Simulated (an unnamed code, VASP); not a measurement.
# Cross-check of H121C20N5O48 between VASP and the unnamed code, part 2 of 2

Wanted: the spread between two codes on one cell, functional and k mesh. The cell is taken from a series of runs on this material, whose earlier steps may have relaxed, scaled, displaced or heated it; both programs get it as it stands.

VASP 6.6.1 and the unnamed code.

So far. Step 2 (VASP: single point, r2SCAN with D4): The run ends at a pressure of -0.59 GPa, with forces up to 0.18 eV/Å.

**3. The unnamed code: single point, r2SCAN with D4**

Level of this step: the unnamed code beside VASP: Kohn-Sham DFT, plane waves, r2SCAN with D4 (unnamed code).

The unnamed code runs on its default PAW (the set named soft_2) files.

The same cell, functional and mesh now go to the unnamed code, which takes its cutoff from its data sets.

Contents of input.yaml:

```yaml
crystal:
  lattice:
    - [12.62234, 0.0, 0.0]
    - [0.0, 12.62234, 0.0]
    - [0.0, 0.0, 12.62234]
  atoms:
    - { symbol: C, position: [0.32965, 0.16434, 0.27519] }
    - { symbol: C, position: [0.36914, 0.197, 0.1748] }
    - { symbol: C, position: [0.29306, 0.17154, 0.10054] }
    - { symbol: "N", position: [0.21019, 0.12523, 0.1521] }
    - { symbol: C, position: [0.23112, 0.12013, 0.25784] }
    - { symbol: H, position: [0.36947, 0.17057, 0.35055] }
    - { symbol: H, position: [0.44415, 0.23442, 0.15857] }
    - { symbol: H, position: [0.29147, 0.18296, 0.01597] }
    - { symbol: H, position: [0.14378, 0.09456, 0.11763] }
    - { symbol: H, position: [0.17435, 0.08638, 0.31182] }
    - { symbol: C, position: [0.09243, 0.82589, 0.38289] }
    - { symbol: C, position: [0.99672, 0.8321, 0.32403] }
    - { symbol: C, position: [0.9328, 0.74983, 0.35788] }
    - { symbol: "N", position: [0.9865, 0.69516, 0.43444] }
    - { symbol: C, position: [0.08342, 0.74046, 0.45029] }
    - { symbol: H, position: [0.16153, 0.87506, 0.37333] }
    - { symbol: H, position: [0.97814, 0.8889, 0.26286] }
    - { symbol: H, position: [0.85412, 0.7262, 0.33471] }
    - { symbol: H, position: [0.95879, 0.62954, 0.4727] }
    - { symbol: H, position: [0.13899, 0.70717, 0.5059] }
    - { symbol: C, position: [0.49179, 0.93368, 0.2945] }
    - { symbol: C, position: [0.58505, 0.99614, 0.28978] }
    - { symbol: C, position: [0.6687, 0.93255, 0.31985] }
    - { symbol: "N", position: [0.6292, 0.83453, 0.34266] }
    - { symbol: C, position: [0.52159, 0.83381, 0.32739] }
    - { symbol: H, position: [0.41252, 0.95812, 0.27434] }
    - { symbol: H, position: [0.58999, 0.07775, 0.2651] }
    - { symbol: H, position: [0.75226, 0.94874, 0.3268] }
    - { symbol: H, position: [0.67114, 0.76999, 0.36517] }
    - { symbol: H, position: [0.47606, 0.76217, 0.33704] }
    - { symbol: C, position: [0.04288, 0.19506, 0.50459] }
    - { symbol: C, position: [0.9308, 0.20566, 0.4992] }
    - { symbol: C, position: [0.88874, 0.1046, 0.49558] }
    - { symbol: "N", position: [0.97111, 0.03483, 0.49814] }
    - { symbol: C, position: [0.06491, 0.08797, 0.504] }
    - { symbol: H, position: [0.1007, 0.2579, 0.50639] }
    - { symbol: H, position: [0.88649, 0.27864, 0.49894] }
    - { symbol: H, position: [0.80791, 0.07716, 0.49423] }
    - { symbol: H, position: [0.96394, 0.9552, 0.49652] }
    - { symbol: H, position: [0.13901, 0.04581, 0.50654] }
    - { symbol: C, position: [0.87937, 0.84293, 0.65615] }
    - { symbol: C, position: [0.86335, 0.93396, 0.7207] }
    - { symbol: C, position: [0.75796, 0.96177, 0.71206] }
    - { symbol: "N", position: [0.7106, 0.89108, 0.64532] }
    - { symbol: C, position: [0.78317, 0.81854, 0.61049] }
    - { symbol: H, position: [0.95251, 0.80041, 0.64428] }
    - { symbol: H, position: [0.92239, 0.97619, 0.76574] }
    - { symbol: H, position: [0.71366, 0.02543, 0.74762] }
    - { symbol: H, position: [0.63277, 0.89052, 0.62577] }
    - { symbol: H, position: [0.76086, 0.7557, 0.55715] }
    - { symbol: O, position: [0.68817, 0.92736, 0.02144] }
    - { symbol: H, position: [0.73055, 0.87807, 0.97855] }
    - { symbol: H, position: [0.6423, 0.88097, 0.06288] }
    - { symbol: O, position: [0.81216, 0.09303, 0.06441] }
    - { symbol: H, position: [0.82357, 0.11007, 0.13909] }
    - { symbol: H, position: [0.76662, 0.02956, 0.06129] }
    - { symbol: O, position: [0.60776, 0.68119, 0.87307] }
    - { symbol: H, position: [0.55361, 0.72534, 0.83961] }
    - { symbol: H, position: [0.59076, 0.60673, 0.86118] }
    - { symbol: O, position: [0.67752, 0.2643, 0.4133] }
    - { symbol: H, position: [0.69969, 0.21604, 0.35796] }
    - { symbol: H, position: [0.60124, 0.25809, 0.42322] }
    - { symbol: O, position: [0.91613, 0.49948, 0.52596] }
    - { symbol: H, position: [0.8561, 0.505, 0.57527] }
    - { symbol: H, position: [0.88531, 0.46963, 0.46163] }
    - { symbol: O, position: [0.36215, 0.12394, 0.80682] }
    - { symbol: H, position: [0.41059, 0.09592, 0.85973] }
    - { symbol: H, position: [0.29934, 0.07776, 0.80646] }
    - { symbol: O, position: [0.33585, 0.34696, 0.80944] }
    - { symbol: H, position: [0.25847, 0.35233, 0.80513] }
    - { symbol: H, position: [0.35062, 0.27087, 0.807] }
    - { symbol: O, position: [0.0324, 0.01272, 0.07329] }
    - { symbol: H, position: [0.96077, 0.03111, 0.05337] }
    - { symbol: H, position: [0.05789, 0.95813, 0.02511] }
    - { symbol: O, position: [0.59355, 0.24194, 0.83918] }
    - { symbol: H, position: [0.62405, 0.25319, 0.76913] }
    - { symbol: H, position: [0.57637, 0.16654, 0.84358] }
    - { symbol: O, position: [0.36819, 0.59956, 0.29903] }
    - { symbol: H, position: [0.3337, 0.53083, 0.294] }
    - { symbol: H, position: [0.43801, 0.58985, 0.26708] }
    - { symbol: O, position: [0.86062, 0.19245, 0.86103] }
    - { symbol: H, position: [0.8483, 0.1646, 0.93153] }
    - { symbol: H, position: [0.83391, 0.26477, 0.86041] }
    - { symbol: O, position: [0.98203, 0.46538, 0.95858] }
    - { symbol: H, position: [0.98916, 0.54282, 0.9508] }
    - { symbol: H, position: [0.91486, 0.44842, 0.92262] }
    - { symbol: O, position: [0.40674, 0.49525, 0.6517] }
    - { symbol: H, position: [0.396, 0.44337, 0.70821] }
    - { symbol: H, position: [0.37322, 0.46241, 0.58944] }
    - { symbol: O, position: [0.58823, 0.46413, 0.88928] }
    - { symbol: H, position: [0.56558, 0.45795, 0.96391] }
    - { symbol: H, position: [0.56005, 0.4008, 0.85633] }
    - { symbol: O, position: [0.2562, 0.62829, 0.92357] }
    - { symbol: H, position: [0.28896, 0.56238, 0.94724] }
    - { symbol: H, position: [0.24892, 0.6248, 0.8468] }
    - { symbol: O, position: [0.04259, 0.16563, 0.75706] }
    - { symbol: H, position: [0.97359, 0.16935, 0.79435] }
    - { symbol: H, position: [0.02675, 0.16852, 0.68185] }
    - { symbol: O, position: [0.32962, 0.44036, 0.00677] }
    - { symbol: H, position: [0.33772, 0.39752, 0.94247] }
    - { symbol: H, position: [0.39497, 0.43078, 0.04684] }
    - { symbol: O, position: [0.64899, 0.31248, 0.63536] }
    - { symbol: H, position: [0.57967, 0.30774, 0.59951] }
    - { symbol: H, position: [0.6943, 0.27389, 0.58712] }
    - { symbol: O, position: [0.56944, 0.59224, 0.21409] }
    - { symbol: H, position: [0.5708, 0.65615, 0.16934] }
    - { symbol: H, position: [0.61025, 0.60593, 0.27861] }
    - { symbol: O, position: [0.28719, 0.39026, 0.50633] }
    - { symbol: H, position: [0.27221, 0.40038, 0.4309] }
    - { symbol: H, position: [0.22217, 0.41161, 0.54298] }
    - { symbol: O, position: [0.11602, 0.36464, 0.80418] }
    - { symbol: H, position: [0.07409, 0.39736, 0.86051] }
    - { symbol: H, position: [0.08824, 0.29258, 0.79312] }
    - { symbol: O, position: [0.79101, 0.43831, 0.35504] }
    - { symbol: H, position: [0.80723, 0.42981, 0.28004] }
    - { symbol: H, position: [0.74534, 0.378, 0.37381] }
    - { symbol: O, position: [0.79861, 0.77913, 0.90272] }
    - { symbol: H, position: [0.81796, 0.81693, 0.83833] }
    - { symbol: H, position: [0.73722, 0.73577, 0.88294] }
    - { symbol: O, position: [0.34139, 0.79857, 0.0102] }
    - { symbol: H, position: [0.31609, 0.73064, 0.97954] }
    - { symbol: H, position: [0.32073, 0.79383, 0.08716] }
    - { symbol: O, position: [0.47853, 0.26401, 0.5138] }
    - { symbol: H, position: [0.46966, 0.1941, 0.54781] }
    - { symbol: H, position: [0.40932, 0.29777, 0.51235] }
    - { symbol: O, position: [0.8005, 0.41441, 0.85418] }
    - { symbol: H, position: [0.72965, 0.42868, 0.88256] }
    - { symbol: H, position: [0.79661, 0.45038, 0.78571] }
    - { symbol: O, position: [0.48796, 0.85563, 0.56857] }
    - { symbol: H, position: [0.41503, 0.84939, 0.59487] }
    - { symbol: H, position: [0.48358, 0.86055, 0.49167] }
    - { symbol: O, position: [0.14244, 0.46667, 0.11719] }
    - { symbol: H, position: [0.20813, 0.45609, 0.07675] }
    - { symbol: H, position: [0.08611, 0.44678, 0.06881] }
    - { symbol: O, position: [0.7455, 0.50313, 0.65867] }
    - { symbol: H, position: [0.69579, 0.56164, 0.65191] }
    - { symbol: H, position: [0.70349, 0.43867, 0.64555] }
    - { symbol: O, position: [0.55744, 0.75425, 0.07312] }
    - { symbol: H, position: [0.48335, 0.77375, 0.06246] }
    - { symbol: H, position: [0.57752, 0.72174, 0.00537] }
    - { symbol: O, position: [0.25877, 0.40306, 0.29055] }
    - { symbol: H, position: [0.20174, 0.41771, 0.24053] }
    - { symbol: H, position: [0.28668, 0.33468, 0.26829] }
    - { symbol: O, position: [0.18711, 0.99743, 0.77949] }
    - { symbol: H, position: [0.16291, 0.95085, 0.8372] }
    - { symbol: H, position: [0.1315, 0.05051, 0.76959] }
    - { symbol: O, position: [0.54693, 0.03219, 0.88602] }
    - { symbol: H, position: [0.52164, 0.96783, 0.85113] }
    - { symbol: H, position: [0.59552, 0.00465, 0.93972] }
    - { symbol: O, position: [0.08122, 0.6757, 0.14996] }
    - { symbol: H, position: [0.04028, 0.68671, 0.2139] }
    - { symbol: H, position: [0.10534, 0.60184, 0.14816] }
    - { symbol: O, position: [0.57078, 0.6313, 0.59337] }
    - { symbol: H, position: [0.5421, 0.70273, 0.59287] }
    - { symbol: H, position: [0.51272, 0.58433, 0.61432] }
    - { symbol: O, position: [0.99601, 0.68542, 0.95187] }
    - { symbol: H, position: [0.01439, 0.68989, 0.02729] }
    - { symbol: H, position: [0.92504, 0.71509, 0.9433] }
    - { symbol: O, position: [0.30257, 0.83883, 0.67659] }
    - { symbol: H, position: [0.25232, 0.89338, 0.69882] }
    - { symbol: H, position: [0.26761, 0.76954, 0.68101] }
    - { symbol: O, position: [0.67984, 0.61945, 0.40049] }
    - { symbol: H, position: [0.72158, 0.55462, 0.39105] }
    - { symbol: H, position: [0.63803, 0.61146, 0.46519] }
    - { symbol: O, position: [0.13562, 0.86364, 0.93957] }
    - { symbol: H, position: [0.20491, 0.84463, 0.96858] }
    - { symbol: H, position: [0.09655, 0.79724, 0.93182] }
    - { symbol: O, position: [0.45936, 0.83769, 0.82926] }
    - { symbol: H, position: [0.42089, 0.83341, 0.89648] }
    - { symbol: H, position: [0.40348, 0.8369, 0.77521] }
    - { symbol: O, position: [0.2781, 0.77281, 0.20485] }
    - { symbol: H, position: [0.30983, 0.71046, 0.2393] }
    - { symbol: H, position: [0.20538, 0.75086, 0.19161] }
    - { symbol: O, position: [0.11444, 0.47215, 0.61743] }
    - { symbol: H, position: [0.04444, 0.47564, 0.5843] }
    - { symbol: H, position: [0.10573, 0.43233, 0.68381] }
    - { symbol: O, position: [0.68305, 0.27217, 0.0351] }
    - { symbol: H, position: [0.65657, 0.26604, 0.96193] }
    - { symbol: H, position: [0.71687, 0.20386, 0.04896] }
    - { symbol: O, position: [0.83986, 0.38034, 0.14143] }
    - { symbol: H, position: [0.89296, 0.41164, 0.09568] }
    - { symbol: H, position: [0.7845, 0.35395, 0.09369] }
    - { symbol: O, position: [0.82919, 0.18969, 0.25876] }
    - { symbol: H, position: [0.87644, 0.17916, 0.31844] }
    - { symbol: H, position: [0.85064, 0.25624, 0.22579] }
    - { symbol: O, position: [0.53345, 0.42471, 0.09178] }
    - { symbol: H, position: [0.58192, 0.36506, 0.09659] }
    - { symbol: H, position: [0.55589, 0.47965, 0.14257] }
    - { symbol: O, position: [0.2425, 0.63172, 0.69973] }
    - { symbol: H, position: [0.30573, 0.59004, 0.68176] }
    - { symbol: H, position: [0.18498, 0.58886, 0.67029] }
    - { symbol: O, position: [0.48255, 0.08516, 0.62573] }
    - { symbol: H, position: [0.43751, 0.09196, 0.68847] }
    - { symbol: H, position: [0.47956, 0.01185, 0.60337] }
kpoints:
  mp_grid: { grid: [1, 1, 1] }
hamiltonian:
  xc: r2scan
  dispersion: d4
scf:
  occupations: { method: fixed }
output:
  forces: true
  stress: true
  populations: true
  dos:
    method: { smearing: { sigma: 0.1 } }
    de: 0.1
    projected: { site_lists: { C: [C], H: [H], "N": ["N"], O: [O] } }
  eigenvalues: true
  write_density: true
  write_potential: true
  volumetric_format: npy
```

Command:

```console
dft run input.yaml --threads 4 --pin off --max-ram 8192MiB --backend cpu --events-out ev --progress --plain --runs-dir out
```

Numbers of over 12 decimals in the logs are rounded to 6 here.

The log of the run:

```text
Engine: dft, aarch64-unknown-linux-gnu
Pseudopotentials: kind: paw
Pseudopotential: C, paw, valence charge 4, recommended cutoff 500 eV (meta_gga), C.paw
Pseudopotential: N, paw, valence charge 5, recommended cutoff 500 eV (meta_gga), N.paw
Pseudopotential: H, paw, valence charge 1, recommended cutoff 500 eV (meta_gga), H.paw
Pseudopotential: O, paw, valence charge 6, recommended cutoff 500 eV (meta_gga), O.paw
Functional definition: r2SCAN
  parameter k0 = 0.174
  parameter k1 = 0.065
  parameter a1 = 4.9479
  exchange = r2scan_x(k0 = k0, k1 = k1, a1 = a1)
  correlation = r2scan_c
Crystal: 194 atoms, lattice volume = 2011.035 Å³
Basis set: ecut = 500 eV, 50883 PW (Γ), exchange–correlation on 384×384×384 points (64 copies of the dense FFT grid, shifted against one another)
Bands: 451, of which v1, the nominal top of the filled ones, is band 257 counted from 1 (256 counted from 0)
Symmetry: 1 space group operations
Space group: P1 (ITA 1), of the structure as read, at distance tolerance 1.3e-4 Å
k-points: 1
Non-local potential: C, projectors of the file, l = 0: 2, l = 1: 2, l = 2: 1
Non-local potential: N, projectors of the file, l = 0: 2, l = 1: 2, l = 2: 1
Non-local potential: H, projectors of the file, l = 0: 2, l = 1: 1
Non-local potential: O, projectors of the file, l = 0: 2, l = 1: 2, l = 2: 1
PAW form: soft (Blöchl's): semilocal exchange-correlation on the pseudo side does not see the compensation charge
PAW frozen core: C, regenerated for the run's functional (the file was generated under x = pbe(κ = 0.804, μ = 0.219515), c = pbe(β = 0.066725))
PAW frozen core: N, regenerated for the run's functional (the file was generated under x = pbe(κ = 0.804, μ = 0.219515), c = pbe(β = 0.066725))
PAW frozen core: O, regenerated for the run's functional (the file was generated under x = pbe(κ = 0.804, μ = 0.219515), c = pbe(β = 0.066725))
PAW one-centre angular grid: C, 302 points (default); XC on 239 of its mesh's 2573 points in the sphere
PAW one-centre angular grid: N, 302 points (default); XC on 160 Gauss nodes
PAW one-centre angular grid: H, 302 points (default); XC on 160 Gauss nodes
PAW one-centre angular grid: O, 302 points (default); XC on 160 Gauss nodes
Initial density: superposition of atomic densities (neutral atoms: chi_scale 0, normalization atom), corrected by the library's trained network
Initial wavefunctions: pseudopotential atomic-orbital guess
Functional: x = r2scan, c = r2scan; τ floored in thin density (d = 2e-4 eV/Å³)
SCF iter   1: F=—  HF=-36207.558072 eV  |F-HF|=—  |Δ(HF+E_count)|=         —  Δρ=5.97e-3  dr2=8.57e-1  dr2_τ=1.24e1  ethr=1.77e-3  ⟨swp⟩=5.0  Hψ=1569  notcnv=0  defer=191
preconditioner: auto → Resta (q_TF=auto, 2.173 Å⁻¹)  ε∞=2.0  [insulator: Δε(μ)=4.217 eV  Ē_g=18.506 eV  n_scr=364 (ndim 8)  ℏωp=18.8 eV  f_vac=0.283  ε∞_Penn≈2.0]
SCF iter   2: F=—  HF=-36204.521925 eV  |F-HF|=—  |Δ(HF+E_count)|=    3.04e0  Δρ=3.72e-3  dr2=2.14e-1  dr2_τ=1.33e-2  ethr=1.67e-4  ⟨swp⟩=3.0  Hψ=784  notcnv=0  defer=191
SCF iter   3: F=—  HF=-36204.490691 eV  |F-HF|=—  |Δ(HF+E_count)|=   3.12e-2  Δρ=1.24e-3  dr2=3.60e-2  dr2_τ=5.32e-3  ethr=4.16e-5  ⟨swp⟩=3.0  Hψ=474  notcnv=0  defer=192
SCF iter   4: F=—  HF=-36204.489021 eV  |F-HF|=—  |Δ(HF+E_count)|=   1.67e-3  Δρ=3.64e-4  dr2=2.83e-3  dr2_τ=4.46e-4  ethr=7.01e-6  ⟨swp⟩=2.0  Hψ=730  notcnv=0  defer=192
SCF iter   5: F=—  HF=-36204.490090 eV  |F-HF|=—  |Δ(HF+E_count)|=   1.07e-3  Δρ=1.54e-4  dr2=5.43e-4  dr2_τ=4.96e-5  ethr=5.51e-7  ⟨swp⟩=2.0  Hψ=475  notcnv=0  defer=192
SCF iter   6: F=—  HF=-36204.490641 eV  |F-HF|=—  |Δ(HF+E_count)|=   5.51e-4  Δρ=7.68e-5  dr2=1.40e-4  dr2_τ=1.61e-5  ethr=1.06e-7  ⟨swp⟩=2.0  Hψ=472  notcnv=0  defer=192
SCF iter   7: F=—  HF=-36204.490704 eV  |F-HF|=—  |Δ(HF+E_count)|=   6.26e-5  Δρ=1.81e-5  dr2=7.38e-6  dr2_τ=5.28e-7  ethr=2.73e-8  ⟨swp⟩=2.0  Hψ=470  notcnv=0  defer=191
SCF iter   8: F=—  HF=-36204.493025 eV  |F-HF|=—  |Δ(HF+E_count)|=   2.32e-3  Δρ=1.09e-5  dr2=2.00e-6  dr2_τ=2.32e-7  ethr=1.44e-9  ⟨swp⟩=2.0  Hψ=708  notcnv=0  defer=191
SCF iter   9: F=—  HF=-36204.493026 eV  |F-HF|=—  |Δ(HF+E_count)|=   8.76e-7  Δρ=2.80e-6  dr2=1.69e-7  dr2_τ=1.99e-8  ethr=3.90e-10  ⟨swp⟩=2.0  Hψ=517  notcnv=0  defer=191
SCF iter  10: F=-36204.493026 eV  HF=-36204.493026 eV  |F-HF|=5.33e-8  |Δ(HF+E_count)|=   3.39e-7  Δρ=7.82e-7  dr2=1.74e-8  dr2_τ=1.24e-9  ethr=1.95e-11  ⟨swp⟩=21.0  Hψ=4853  notcnv=0
SCF 1 converged in 10 iterations: F = -36204.493026 eV  dr2 = 1.74e-8
  greatest PAW one-centre occupation: 0.873 electrons in one spin orbital (limit 2), on the O atom at site 149 (counted from 0), in its partial waves of l = 0
[...]
--- Löwdin populations: 194 sites ---
  site symbol       q [e]
     0      C      4.2354
     1      C      4.2245
     2      C      4.0910
     3      N      5.1804
     4      C      4.0858
     5      H      0.8034
     6      H      0.8056
     7      H      0.7973
     8      H      0.6588
     9      H      0.7964
    10      C      4.2147
    11      C      4.2281
    12      C      4.1204
    13      N      5.1933
    14      C      4.0949
    15      H      0.7901
    16      H      0.7867
    17      H      0.7986
    18      H      0.6724
    19      H      0.7899
    20      C      4.1903
    21      C      4.2091
    22      C      4.0961
    23      N      5.1922
[...]
186      H      0.5973
   187      H      0.5984
   188      O      6.7098
   189      H      0.6081
   190      H      0.5978
   191      O      6.7237
   192      H      0.6051
   193      H      0.6008
  spilling = 0.011644 (of n_electrons = 514.000000)
```

Run time: 2 min. Hardware: 4 threads of Arm Neoverse V1, shared host; peak memory 5.5 GiB.

Reading the cycles: dr2 is the Hartree energy of the density residual (eV), the measure of convergence; HF is the Harris–Foulkes estimate of the energy, which meets the free energy F at convergence.

**4. Comparison**

Known differences besides the potentials themselves: VASP keeps PBE cores, the unnamed code makes them for the functional; fixed occupations in the unnamed code, narrow Gaussian smearing in VASP; the cutoff is 500 eV in the unnamed code and 660 eV in VASP (PREC = Accurate, projectors in real space). Total energies have different zeros and are not compared.

Both answers:

| quantity | unnamed code | VASP | difference |
| --- | --- | --- | --- |
| pressure (GPa) | -0.57 | -0.59 | +0.02 |
| gap on the k mesh (eV) | 3.672 | 3.675 | -0.002 |

Forces on 8 of the 194 atoms, those with the largest forces and the largest differences (eV/Å; atoms numbered as in POSCAR):

| atom | unnamed code x, y, z | VASP x, y, z |
| --- | --- | --- |
| H53 | -0.004, 0.009, 0.014 | 0.040, 0.091, 0.151 |
| H65 | -0.012, 0.000, -0.023 | -0.161, 0.073, -0.022 |
| H71 | 0.000, 0.001, 0.003 | -0.011, -0.107, 0.139 |
| H106 | -0.002, 0.002, 0.003 | -0.154, -0.025, -0.073 |
| H111 | -0.003, 0.004, -0.001 | -0.123, 0.083, -0.092 |
| H129 | 0.000, 0.001, 0.004 | -0.048, -0.012, 0.167 |
| H133 | 0.001, 0.001, -0.001 | -0.128, 0.043, -0.108 |
| H140 | 0.000, 0.005, -0.005 | -0.002, 0.141, -0.109 |

The forces differ by 77 meV/Å r.m.s., where the r.m.s. force is 0.006 eV/Å in the unnamed code and 0.076 eV/Å in VASP: the atoms lie near their places of rest in the unnamed code, so a percentage would say little (all taken over all components). A gap on the mesh is an upper bound, since the band edges may lie between its points.

**5. Outcome**

```
r.m.s. force difference (single point, r2SCAN with D4) : 77 meV/Å
```

What this shows: The r.m.s. force difference is 77 meV/Å (single point, r2SCAN with D4), beyond the 12 meV/Å picked in this series as the mark of a large difference. What causes the difference of the single point, r2SCAN with D4 pair stays open here. How closely two codes agree says nothing of how well the functional describes the real material.

[Lines on the potential files, build, host, timing and source positions are cut from VASP's logs without a mark.]

[Logs are printed without paths, hosts, clocks, repeated set-up lines and the standing remarks that a program may print on its own settings, such as how far it seeks lower states.]

[Hosts, paths, dates, database ids (printed as entryN), source tags and the programs' standing remarks are cut or masked in the printed files.]

[VASP runs that did not converge can be left out without a line of their own.]
